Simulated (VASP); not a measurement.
These are PBE GGA, VASP's PBE PAW potentials (set 64) (plane waves; VASP) values and carry that method's errors.

A VASP calculation is set up with these files.

**INCAR**
```
! general
SYSTEM   =  MnO2
PREC     =  Accurate
ENCUT    =  620
LREAL    =  .FALSE.
LASPH    =  .TRUE.

! electronic loop
EDIFF    =  1E-6
NELM     =  100
ALGO     =  Normal
LMAXMIX  =  4

! smearing
ISMEAR   =  1
SIGMA    =  0.1

! functional
GGA      =  PE

! spin
ISPIN    =  2
MAGMOM   =  2.5 -2.5 -0.0 2*0.0 -0.0

! ions
IBRION   =  2
NSW      =  40
ISIF     =  3
EDIFFG   =  -0.02
PSTRESS  =  200

! output
LWAVE    =  .FALSE.
LCHARG   =  .FALSE.
LORBIT   =  10
```

KPOINTS:
```
Automatic mesh
0
Gamma
7 7 11
0 0 0
```

File POSCAR:
```
MnO2
1.0
  4.3093907401   0.0000000000   0.0000000000
  0.0000000000   4.3093907401   0.0000000000
  0.0000000000   0.0000000000   2.8140284161
Mn O
2 4
Direct
  0.0000000000   1.0000000000   0.0000000000
  0.5000000000   0.5000000000   0.5000000000
  0.3026134885   0.3026134885   0.0000000000
  0.8026134885   0.1973865115   0.5000000000
  0.1973865115   0.8026134885   0.5000000000
  0.6973865115   0.6973865115   0.0000000000
```

POTCAR, in this order: Mn_pv O (PBE.64 set). Program: vasp_std.

Task: What does the run give for the energy per atom (σ→0), cell moment, pressure, band gap (on the k-mesh)?

Result: 
```
Quantity                                                    Result
------------------------  ----------------------------------------
energy per atom (σ→0)                               -7.946 eV/atom
cell moment                                                0.00 μB
band gap (on the k-mesh)  none (metal, semimetal or under 0.01 eV)
pressure                                                200.7 kbar
```

OSZICAR:
```
...
DAV:  10    -0.476816457755E+02   -0.15164E-01   -0.18690E-01  7652   0.367E+00    0.162E+00
DAV:  11    -0.476791940558E+02    0.24517E-02   -0.17518E-02  7776   0.137E+00    0.473E-01
DAV:  12    -0.476786260337E+02    0.56802E-03   -0.52576E-03  8818   0.103E+00    0.163E-01
DAV:  13    -0.476786716901E+02   -0.45656E-04   -0.32032E-04  7936   0.148E-01    0.557E-02
DAV:  14    -0.476786661024E+02    0.55877E-05   -0.92777E-05  8312   0.705E-02    0.312E-02
DAV:  15    -0.476786627962E+02    0.33061E-05   -0.36047E-05  8054   0.821E-02    0.159E-02
DAV:  16    -0.476786624140E+02    0.38223E-06   -0.64024E-06  7022   0.342E-02
   1 F= -.41155178E+02 E0= -.41155330E+02  d E =-.411552E+02  mag=     0.0000
```

The compound is MnO2 in the rutile structure. It was relaxed first under an external pressure of 20 GPa. With PSTRESS set, F and E0 in the last line of OSZICAR include the pressure–volume term, while the energy per atom in the table leaves it out.
